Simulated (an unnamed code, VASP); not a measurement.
# MoCl2 (2H MoCl2 monolayer): VASP beside the unnamed code, part 2 of 2

Aim: how closely do two programs agree when they are given the same cell, functional and k mesh? Of the first pair: The structure shown is the end of the unnamed-code relaxation below.

VASP 6.6.1 and the unnamed code.

So far. Step 4 (Side by side): The largest component of a force difference here is 14 meV/Å. Where the cell holds vacuum, a pressure given here is an average over it and none of the material.

## Step 5: unnamed code: relaxation, PBE

Level of this step: the unnamed code beside VASP: Kohn-Sham DFT, plane waves, PBE (unnamed code).

The two programs are compared at the cell with which this relaxation starts, whose forces are those of its first step.

The structure compared here is the start of the unnamed-code relaxation; VASP solves that cell, so the two are compared at the walk's first step.

input.yaml

```yaml
crystal:
  lattice:
    - [3.26144, 0.0, 0.0]
    - [-1.63072, 2.82449, 0.0]
    - [0.0, 0.0, 16.32]
  atoms:
    - { symbol: Mo, position: [0.0, 0.0, 0.5], spin: 2.0 }
    - { symbol: Cl, position: [0.33333333, 0.66666667, 0.60158297] }
    - { symbol: Cl, position: [0.33333333, 0.66666667, 0.39841703] }
magnetization:
  spin_polarized: true
kpoints:
  mp_grid: { grid: [6, 6, 1] }
scf:
  occupations: { method: fermi_dirac, width: 0.05 }
  max_iter: 100
hamiltonian:
  xc: pbe
relax:
  adjacent_minimum: "off"
  f_tol: 0.05
  max_steps: 40
  cell: { fix: [c, alpha, beta] }
```

Launch:

```console
dft run input.yaml --threads 4 --pin off --max-ram 10240MiB --backend cpu --events-out ev --progress --plain --runs-dir out
```

Numbers of over 12 decimals in the logs are rounded to 6 here.

The log of the run:

```text
[...]
Crystal: 3 atoms, lattice volume = 150.338 Å³
Basis set: ecut = 420 eV, 2995 PW (Γ), exchange–correlation on 48×48×240 points (8 copies of the dense FFT grid, shifted against one another)
Bands: 19, of which v1, the nominal top of the filled ones, is band 14 counted from 1 (13 counted from 0)
Symmetry: 12 space group operations
[...]
--- Relaxed structure (5 steps of the walk, 4 accepted, 1 SCFs on fresh bases) ---
[...]
cell:  # Å, volume = 140.6519 Å³
    - [3.154623, 0, 0]
    - [-1.577311, 2.731983, 0]
    - [0, 0, 16.32]
  atoms:
    - { symbol: Mo, position: [3.700743442989876e-17, 3.2895496857430816e-17, 0.5] }
    - { symbol: Cl, position: [0.333333, 0.666667, 0.608242] }
    - { symbol: Cl, position: [0.333333, 0.666667, 0.391758] }
[key lines of the parts left out:]
SCF converged after 7 iterations
Magnetization: 0.7938 μB (14.3969 up, 13.6031 down)
Free energy (F): -7115.693077 eV
Fermi energy:    2.132048 eV
P = ⅓ Tr σ = 0.0188 GPa (0.188 kbar)
```

Run time: 8.3 s. Hardware: 4 threads of Arm Neoverse V1, shared host; peak memory 0.42 GiB.

## Step 6: VASP: single point, PBE, start cell, pair 2

The same cell, functional, mesh and smearing now go to VASP, with its own data sets.

INCAR

```
SYSTEM = MoCl2
PREC = Accurate
ENCUT = 400
EDIFF = 1E-06
NELM = 200
ISMEAR = -1
SIGMA = 0.05
LREAL = .FALSE.
ALGO = Normal
GGA = PE
NBANDS = 22
ISPIN = 2
MAGMOM = 0.56 0.03 0.03
LASPH = .TRUE.
LMAXMIX = 4
LORBIT = 11
LWAVE = .FALSE.
LCHARG = .FALSE.
ISIF = 2
GGA_COMPAT = .FALSE.
```

POSCAR

```
MoCl2
1.0
    3.2614400000      0.0000000000      0.0000000000
   -1.6307200000      2.8244900000      0.0000000000
    0.0000000000      0.0000000000     16.3200000000
Mo Cl
1 2
Direct
    0.0000000000      0.0000000000      0.5000000000
    0.3333333333      0.6666666667      0.6015829657
    0.3333333333      0.6666666667      0.3984170343
```

KPOINTS

```
Automatic mesh
0
Gamma
6 6 1
0 0 0
```

Potentials, in the order of the species: Mo_sv and Cl (PBE family, release 64).

Launch:

```console
mpirun -np 1 vasp_std
```

The log of the run:

```text
[... set-up lines as in an earlier step ...]
 entering main loop
       N       E                     dE             d eps       ncg     rms          rms(c)
DAV:   1     0.162356168120E+03    0.16236E+03   -0.13346E+04   800   0.846E+02
DAV:   2    -0.339764261402E+01   -0.16575E+03   -0.16067E+03   786   0.224E+02
DAV:   3    -0.155464804566E+02   -0.12149E+02   -0.11741E+02   752   0.539E+01
DAV:   4    -0.157876565171E+02   -0.24118E+00   -0.24054E+00   806   0.822E+00
[...]
DAV:  21    -0.151862394053E+02   -0.77806E-05   -0.13241E-07   464   0.106E-03    0.325E-04
DAV:  22    -0.151862410517E+02   -0.16464E-05   -0.51482E-08   488   0.658E-04    0.240E-04
DAV:  23    -0.151862417831E+02   -0.73139E-06   -0.49216E-08   464   0.545E-04
   1 F= -.15186242E+02 E0= -.15173485E+02  d E =-.255134E-01  mag=     0.9621
```

From OUTCAR (step 6):

```text
  Total       -0.7656181     -0.7656181      1.9441510      0.0000000      0.0000000      0.0000000
  in kB       -8.1593048     -8.1593055     20.7191047      0.0000000      0.0000000      0.0000000
  external PRESSURE =       1.4668315 kB  Pullay stress =       0.0000000 kB

 POSITION                                       TOTAL-FORCE (eV/Angst)
 -----------------------------------------------------------------------------------
      0.00000      0.00000      8.16000        -0.000000      0.000000      0.000000
     -0.00000      1.88299      9.81783         0.000000      0.000000      0.628452
     -0.00000      1.88299      6.50217         0.000000     -0.000000     -0.628452
 -----------------------------------------------------------------------------------
    total drift:                                0.000000      0.000001     -0.000000

  FREE ENERGIE OF THE ION-ELECTRON SYSTEM (eV)
  ---------------------------------------------------
  free  energy   TOTEN  =       -15.1862417831 eV

  energy  without entropy=      -15.1607284225  energy(sigma->0) =      -15.17348510

 magnetization (x)
# of ion       s       p       d       tot
------------------------------------------
    1        0.005   0.006   0.786   0.797
    2        0.003   0.022   0.000   0.025
    3        0.003   0.022   0.000   0.025
--------------------------------------------------
tot          0.011   0.050   0.786   0.848

[... 3 further parts left out ...]
[key lines of the parts left out:]
E-fermi :   0.5173
```

## Step 7: Side by side

What differs besides the data sets and the points named for the pairs above, as far as they apply: the cutoff is 420 eV in the unnamed code and 400 eV in VASP. Total energies have different zeros and are not compared.

Forces (eV/Å; atoms numbered as in POSCAR):

| atom | unnamed code x, y, z | VASP x, y, z |
| --- | --- | --- |
| Mo1 | 0.000, 0.000, 0.000 | 0.000, 0.000, 0.000 |
| Cl2 | 0.000, 0.000, 0.606 | 0.000, 0.000, 0.628 |
| Cl3 | 0.000, 0.000, -0.606 | 0.000, 0.000, -0.628 |

The forces differ by 11 meV/Å r.m.s., which is 3.6 % of the r.m.s. force of 0.296 eV/Å (both taken over all components). Moments aren't recorded for both runs of this pair, so they may hold unlike magnetic states. Where the cell holds vacuum, a pressure given here is an average over it and none of the material.

## Step 8: unnamed code: relaxation, PBE

This run makes the geometry at which the two programs are then compared.

The structure compared here is the end of the unnamed-code relaxation.

This is the run of step 5 again, met here at its other cell.

## Step 9: VASP: single point, PBE, cell relaxed in part, pair 3

The same cell, functional, mesh and smearing now go to VASP, with its own data sets.

INCAR: that of step 6 with these lines changed.

```diff
@@ -2,3 +2,3 @@
 PREC = Accurate
-ENCUT = 400
+ENCUT = 500
 EDIFF = 1E-06
```

POSCAR

```
MoCl2
1.0
    3.1546225185      0.0000000000      0.0000000000
   -1.5773112592      2.7319832404      0.0000000000
    0.0000000000      0.0000000000     16.3200000000
Mo Cl
1 2
Direct
    0.0000000000      0.0000000000      0.5000000000
    0.3333333333      0.6666666667      0.6082419253
    0.3333333333      0.6666666667      0.3917580747
```

KPOINTS is that of step 6.

Launch:

```console
mpirun -np 1 vasp_std
```

The log of the run:

```text
[... set-up lines as in an earlier step ...]
 entering main loop
       N       E                     dE             d eps       ncg     rms          rms(c)
DAV:   1     0.194679035263E+03    0.19468E+03   -0.14438E+04   760   0.101E+03
DAV:   2    -0.200215275228E+01   -0.19668E+03   -0.19042E+03   854   0.249E+02
DAV:   3    -0.157005822555E+02   -0.13698E+02   -0.13271E+02   762   0.593E+01
DAV:   4    -0.159896991450E+02   -0.28912E+00   -0.28809E+00   834   0.917E+00
[...]
DAV:  22    -0.152775797905E+02   -0.17352E-05   -0.35370E-08   458   0.470E-04    0.182E-04
DAV:  23    -0.152775813354E+02   -0.15449E-05   -0.51518E-08   440   0.513E-04    0.127E-04
DAV:  24    -0.152775814091E+02   -0.73730E-07   -0.23418E-08   470   0.325E-04
   1 F= -.15277581E+02 E0= -.15267363E+02  d E =-.204376E-01  mag=     0.7952
```

Hardware: 1 MPI rank of Intel Xeon Platinum 8259CL at 2.50GHz (Skylake/Cascade Lake), shared host.

Parts of OUTCAR (step 9):

```text
  Total        0.0066629      0.0066629      0.0147530      0.0000000     -0.0000000     -0.0000000
  in kB        0.0758973      0.0758973      0.1680529      0.0000000     -0.0000000     -0.0000000
  external PRESSURE =       0.1066158 kB  Pullay stress =       0.0000000 kB

 POSITION                                       TOTAL-FORCE (eV/Angst)
 -----------------------------------------------------------------------------------
      0.00000      0.00000      8.16000         0.000000     -0.000000      0.000000
     -0.00000      1.82132      9.92651         0.000000      0.000000      0.014051
     -0.00000      1.82132      6.39349        -0.000000      0.000000     -0.014051
 -----------------------------------------------------------------------------------
    total drift:                                0.000000     -0.000000     -0.000000

  FREE ENERGIE OF THE ION-ELECTRON SYSTEM (eV)
  ---------------------------------------------------
  free  energy   TOTEN  =       -15.2775814091 eV

  energy  without entropy=      -15.2571437720  energy(sigma->0) =      -15.26736259

 magnetization (x)
# of ion       s       p       d       tot
------------------------------------------
    1        0.003   0.006   0.636   0.646
    2        0.003   0.019   0.000   0.021
    3        0.003   0.019   0.000   0.021
--------------------------------------------------
tot          0.008   0.044   0.636   0.689

[... 1 part as in an earlier step ...]

[... 2 further parts left out ...]
[key lines of the parts left out:]
E-fermi :   0.7729
```

## Step 10: Side by side

The two programs side by side:

| quantity | unnamed code | VASP | difference |
| --- | --- | --- | --- |
| pressure (GPa) | 0.02 | 0.01 | +0.01 |
| total moment (μB) | 0.79 | 0.80 | 0.00 |
| moment on Mo1 (μB) | 0.56 | 0.65 | -0.09 |

The largest component of a force difference here is 14 meV/Å. Where the cell holds vacuum, a pressure given here is an average over it and none of the material.

## Step 11: What came out

```json
{
 "difference in total moment (single point, PBE, cell relaxed in part, pair 1)": "-0.015 μB",
 "r.m.s. force difference (single point, PBE, cell relaxed in part, pair 1)": "6.7 meV/Å",
 "r.m.s. force difference (single point, PBE, start cell, pair 2)": "3.6 % of the r.m.s. force",
 "difference in total moment (single point, PBE, cell relaxed in part, pair 3)": "-0.0014 μB",
 "r.m.s. force difference (single point, PBE, cell relaxed in part, pair 3)": "6.6 meV/Å"
}
```

In words: The r.m.s. force difference is 3.6 % of the r.m.s. force (single point, PBE, start cell, pair 2), beyond the 3 % picked in this series as the mark of a large difference. 1 further pair of this series is not shown here. Such differences can come from data sets, numerical settings and the points named under the comparisons, not from the functional's error against experiment.

[Lines on the potential files, build, host, timing and source positions are cut from VASP's logs without a mark.]

[Logs are printed without paths, hosts, clocks, repeated set-up lines and the standing remarks that a program may print on its own settings, such as how far it seeks lower states.]

[Hosts, paths, dates, database ids (printed as entryN), source tags and the programs' standing remarks are cut or masked in the printed files.]

[VASP runs that did not converge can be left out without a line of their own.]
